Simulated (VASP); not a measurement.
Given:

```
MgZn2O3
1.0
    3.00985     0.00000     0.00000
   -1.50493     2.60661     0.00000
    0.00000     0.00000     7.34497
Mg Zn O
1 2 3
Direct
  0.00000   0.00000   0.00000
  0.33333   0.66667   0.66851
  0.66667   0.33333   0.33149
  0.33333   0.66667   0.16107
  0.66667   0.33333   0.83893
  0.00000   0.00000   0.50000
```

Level of theory: PBEsol GGA, VASP's PBE PAW potentials (set 64) (plane waves; VASP 6.6.1). Settings: 520 eV cut-off, 9×9×4 Γ-centred mesh, tetrahedra with Blöchl corrections, potentials Mg Zn O.

The cores are frozen, which limits the accuracy of field gradients.

### Question
Give the principal components of the electric field gradient (V/Å²) and the asymmetry η at each nucleus.

### Answer

| atom | Vxx | Vyy | Vzz | η |
|---|---|---|---|---|
| Mg1 | -1.1 | -1.1 | 2.2 | 0.00 |
| Zn2 | 1.3 | 1.3 | -2.5 | 0.00 |
| Zn3 | 1.3 | 1.3 | -2.5 | 0.00 |
| O4 | 0.4 | 0.4 | -0.9 | 0.01 |
| O5 | 0.4 | 0.4 | -0.9 | 0.01 |
| O6 | -0.8 | -0.8 | 1.7 | 0.00 |

Every atom sits on a threefold axis, so η is exactly zero by symmetry; the 0.01 at O4 and O5 is numerical noise.

The structure comes from a computed database's MgZn2O3 entry (P-3m1); how it stands against other phases isn't given here. It was relaxed first.
